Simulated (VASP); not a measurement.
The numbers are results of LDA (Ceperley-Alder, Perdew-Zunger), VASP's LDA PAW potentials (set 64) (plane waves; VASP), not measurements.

The input files of a VASP run:

File POSCAR:
```
Ni3Al
3.4824070
  0.9999999720   0.0000000000   0.0000000000
  0.0000000000   0.9999999720   0.0000000000
  0.0000000000   0.0000000000   0.9999999720
Al Ni
1 3
Cartesian
  0.0000000000   0.0000000000   0.0000000000
  0.0000000000   0.4999999860   0.4999999860
  0.4999999860   0.0000000000   0.4999999860
  0.4999999860   0.4999999860   0.0000000000
```

INCAR:
```
! general
SYSTEM  = Ni3Al
PREC    = Accurate
ENCUT   = 520   ! plane-wave cut-off (eV)
LREAL   = .FALSE.   ! projection in real space or not
LASPH   = .TRUE.   ! aspherical one-centre terms
ICHARG  = 11   ! fixed density

! electronic loop
EDIFF   = 1E-7   ! SCF stop (eV)
NELM    = 100   ! most electronic steps
ALGO    = Normal   ! blocked Davidson
LMAXMIX = 4

! smearing
ISMEAR  = 0   ! Gaussian
SIGMA   = 0.05   ! width (eV)

! spin
ISPIN   = 2   ! spin-polarised
MAGMOM  = -0.0 0.2 0.2 0.2

! output
LWAVE   = .FALSE.
LCHARG  = .FALSE.
LORBIT  = 11
```

### KPOINTS
```
k-points along high-symmetry lines
15
Line-mode
Reciprocal
  0.000000   0.000000   0.000000 ! GAMMA
  0.000000   0.500000   0.000000 ! X

  0.000000   0.500000   0.000000 ! X
  0.500000   0.500000   0.000000 ! M

  0.500000   0.500000   0.000000 ! M
  0.000000   0.000000   0.000000 ! GAMMA

  0.000000   0.000000   0.000000 ! GAMMA
  0.500000   0.500000   0.500000 ! R

  0.500000   0.500000   0.500000 ! R
  0.000000   0.500000   0.000000 ! X

  0.500000   0.500000   0.500000 ! R
  0.500000   0.500000   0.000000 ! M
```

POTCAR, in this order: Al Ni (LDA.64 set). Program: vasp_std. Read from the step before: CHGCAR.

The run wrote:

File OUTCAR:
```
 ion  position               nearest neighbor table
   1  0.000  0.000  0.000-   2 2.46   3 2.46   4 2.46   2 2.46   3 2.46   2 2.46   4 2.46   2 2.46
                             3 2.46   4 2.46   3 2.46   4 2.46
   2  0.000  0.500  0.500-   1 2.46   3 2.46   4 2.46   1 2.46   4 2.46   1 2.46   3 2.46   1 2.46
                             3 2.46   4 2.46   4 2.46   3 2.46
   3  0.500  0.000  0.500-   1 2.46   2 2.46   4 2.46   1 2.46   4 2.46   2 2.46   4 2.46   4 2.46
                             1 2.46   2 2.46   1 2.46   2 2.46
   4  0.500  0.500  0.000-   1 2.46   2 2.46   3 2.46   2 2.46   3 2.46   1 2.46   3 2.46   3 2.46
                             1 2.46   2 2.46   2 2.46   1 2.46
  LATTYP: Found a simple cubic cell.
 ALAT       =     3.4824069024
 Subroutine PRICEL returns:
 Original cell was already a primitive cell.
 Subroutine GETGRP returns: Found 48 space group operations
The static configuration has the point symmetry O_h .
The dynamic configuration has the point symmetry O_h .
The overall configuration has the point symmetry O_h .
 Subroutine INISYM returns: Found 48 space group operations
   k-points           NKPTS =     90   k-points in BZ     NKDIM =     90   number of bands    NBANDS=     20
   number of dos      NEDOS =    301   number of ions     NIONS =      4
   total plane-waves  NPLWV =  21952
   dimension x,y,z NGX =    28 NGY =   28 NGZ =   28
   dimension x,y,z NGXF=    56 NGYF=   56 NGZF=   56
   ions per type =               1   3
   PREC   = accura    normal or accurate (medium, high low for compatibility)
   ISTART =      0    job   : 0-new  1-cont  2-samecut
   ICHARG =     11    charge: 1-file 2-atom 10-const
   ISPIN  =      2    spin polarized calculation?
   LNONCOLLINEAR =      F non collinear calculations
   LSORBIT =      F    spin-orbit coupling
   INIWAV =      1    electr: 0-lowe 1-rand  2-diag
   ENCUT  =  520.0 eV  38.22 Ry    6.18 a.u.   6.47  6.47  6.47*2*pi/ulx,y,z
   NELM   =    100;   NELMIN=  2; NELMDL= -5     # of ELM steps
   EDIFF  = 0.1E-06   stopping-criterion for ELM
   LREAL  =      F    real-space projection
   NLSPLINE    = F    spline interpolate recip. space projectors
   LMAXMIX     =    4 max onsite mixed and CHGCAR
   VOSKOWN=      0    Vosko Wilk Nusair interpolation
   EDIFFG = 0.1E-05   stopping-criterion for IOM
   NSW    =      0    number of steps for IOM
...
```

**OSZICAR**
```
       N       E                     dE             d eps       ncg     rms          rms(c)
DAV:   1     0.186003515690E+03    0.18600E+03   -0.15045E+04  7208   0.219E+03
DAV:   2    -0.150275017779E+02   -0.20103E+03   -0.19476E+03  7200   0.372E+02
DAV:   3    -0.242977030591E+02   -0.92702E+01   -0.87418E+01  7664   0.108E+02
DAV:   4    -0.244914597915E+02   -0.19376E+00   -0.18730E+00  8476   0.137E+01
DAV:   5    -0.244971404895E+02   -0.56807E-02   -0.56790E-02  9316   0.211E+00
DAV:   6    -0.244973978349E+02   -0.25735E-03   -0.25734E-03 10128   0.394E-01
DAV:   7    -0.244974031713E+02   -0.53364E-05   -0.53363E-05  9448   0.437E-02
DAV:   8    -0.244974032908E+02   -0.11947E-06   -0.12045E-06  5996   0.450E-03
DAV:   9    -0.244974032984E+02   -0.76561E-08   -0.67891E-08  5460   0.156E-03
   1 F= -.24497403E+02 E0= -.24494624E+02  d E =-.555764E-02  mag=    -0.0017
```

File OUTCAR:
```



 magnetization (x)

# of ion       s       p       d       tot
------------------------------------------
    1        0.000   0.000   0.000   0.000
    2        0.000   0.000  -0.001  -0.001
    3        0.000   0.000  -0.001  -0.001
    4        0.000   0.000  -0.001  -0.001
--------------------------------------------------
tot          0.000   0.000  -0.002  -0.002
```
(Selected blocks of OUTCAR.)

**OUTCAR**
```
 val. band max:       10.1884139277   @ k =   0.0000   0.1429   0.0000

 cond. band min:      10.2046929956   @ k =   0.1071   0.1071   0.1071



 spin component 1

 k-point     1 :       0.0000    0.0000    0.0000
  band No.  band energies     occupation
      1      -0.2427      1.00000
      2       5.4966      1.00000
      3       6.2376      1.00000
      4       6.2376      1.00000
      5       6.6556      1.00000
      6       6.6556      1.00000
      7       6.6556      1.00000
      8       8.7507      1.00000
      9       8.7507      1.00000
     10       8.7507      1.00000
     11       9.6565      1.00000
     12       9.6565      1.00000
     13      10.0252      1.00000
     14      10.2843      0.00500
     15      10.2843      0.00500
     16      10.2843      0.00500
     17      11.0279      0.00000
     18      11.0279      0.00000
     19      11.0279      0.00000
     20      17.1531      0.00000

 k-point     2 :       0.0000    0.0357    0.0000
  band No.  band energies     occupation
      1      -0.2263      1.00000
      2       5.5027      1.00000
      3       6.2282      1.00000
      4       6.2484      1.00000
      5       6.6584      1.00000
      6       6.6584      1.00000
      7       6.6598      1.00000
      8       8.7409      1.00000
      9       8.7409      1.00000
     10       8.7460      1.00000
     11       9.6466      1.00000
     12       9.6568      1.00000
     13      10.0187      1.00000
     14      10.2194      0.22997
     15      10.2194      0.22996
     16      10.2843      0.00500
     17      10.9580      0.00000
     18      11.1139      0.00000
     19      11.1139      0.00000
     20      17.1510      0.00000

 k-point     3 :       0.0000    0.0714    0.0000
  band No.  band energies     occupation
      1      -0.1772      1.00000
      2       5.5197      1.00000
      3       6.1997      1.00000
      4       6.2806      1.00000
...
```

The density is held fixed in this step, so its total energy and stress have no physical meaning. The occupations and the Fermi level behind them come from the k-points of the path alone, not from a full mesh. The crystal is a metal: "val. band max" and "cond. band min" are only the sampled levels next to that Fermi level, and there is no gap between them. The run has practically no magnetic moment, whereas real Ni3Al is a weak ferromagnet at low temperature.

The compound is Ni3Al in the L1_2 structure. It was relaxed first, which changed the volume by -7 %.
